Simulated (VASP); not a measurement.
Input:

```
CELL_PARAMETERS angstrom
      0.00000     3.17787     3.17787
      3.17787     0.00000     3.17787
      3.17787     3.17787     0.00000
ATOMIC_POSITIONS crystal
  Mg 0.25000 0.25000 0.25000
  Mg 0.75000 0.75000 0.75000
  Ge 0.00000 0.00000 0.00000
```

All values below come from PBEsol GGA, VASP's PBE PAW potentials (set 64) (plane waves; VASP). Numerical set-up: 480 eV cut-off, 6×6×6 Γ-centred mesh, Gaussian smearing of 0.050 eV, potentials Mg Ge_d.

Each relaxation starts from this cell; other phases were not tried.

Problem. The cell is relaxed at 5 GPa. What happens?

Solution. The volume per atom goes from 21.40 to 19.77 Å³ (-7.6 %), and the conventional cubic cell (the input is the primitive one) becomes a = 6.191 Å, b = 6.191 Å, c = 6.191 Å, α = 90.00°, β = 90.00°, γ = 90.00°, space group Fm-3m. The gap on the mesh, 0.07 eV at the start, closes.

Problem. The cell is relaxed at 10 GPa. What happens?

Solution. The volume per atom goes from 21.40 to 18.61 Å³ (-13.0 %), and the conventional cubic cell becomes a = b = c = 6.0670 Å, α = β = γ = 90.00°, space group Fm-3m. The gap on the mesh, 0.07 eV at the start, closes.

PBEsol underestimates gaps, so the real crystal's gap need not close at these pressures.

The compound is Mg2Ge in the antifluorite structure.
